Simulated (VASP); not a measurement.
Data:

```
CoTi
1.0
    2.92310     0.00000     0.00000
    0.00000     2.92310     0.00000
    0.00000     0.00000     2.92310
Ti Co
1 1
Direct
  0.00000   0.00000   0.00000
  0.50000   0.50000   0.50000
```

Method: PBE GGA, VASP's PBE PAW potentials (set 64) (plane waves; VASP). Settings: 300 eV cut-off, 15×15×15 Γ-centred mesh, Gaussian smearing of 0.27 eV, potentials Ti_sv Co.

At this cut-off the stress carries a Pulay error, which pulls relaxed volumes low. The run has a spin-polarised start.

### Question
What does the run give for the cell moment, energy per atom (σ→0), pressure, band gap (on the k-mesh) with the smallest direct gap where there is one?

### Answer

band gap (on the k-mesh): none (metal, semimetal or under 0.01 eV)
cell moment: 0.62 μB
energy per atom (σ→0): -7.802 eV/atom
pressure: 10.70 GPa

### Question
Give the moment on each site (PAW-sphere projection).

### Answer

| site | moment (μB) |
|---|---|
| Ti1 | -0.01 |
| Co2 | 0.66 |

The absolute energy has meaning only against runs of the same code, potentials and settings.

The structure comes from a computed database's TiCo entry; how it stands against other phases isn't given here. The cell was scaled from that entry's and not relaxed, so the pressure reflects the chosen volume, not the equilibrium one.
